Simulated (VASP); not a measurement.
A 63-atom supercell of BN (zinc blende) holds N vacancy in charge state +1. It is relaxed twice, with the total moment held at 0 and at 2 μB. These are PBE GGA, VASP's PBE PAW potentials (set 64) (plane waves; VASP) values and carry that method's errors. Run with PREC = Normal, LREAL = Auto, ISYM = 0, NELECT = 250.0, EDIFF = 1E-5, 400 eV cut-off, 1×1×1 Γ-centred mesh, Gaussian smearing of 0.050 eV, potentials B N.

The cell is charged, with a uniform compensating background. The supercell is sampled at Γ alone, which is coarse: total energies, pressure and levels can be off, energies of defects by several tenths of an eV.

Task: Which spin state lies lower, and by how much?

Result: The state with 0 μB lies lower, by 3.65 eV.

The cell is a supercell with a defect, built from BN (zinc blende).
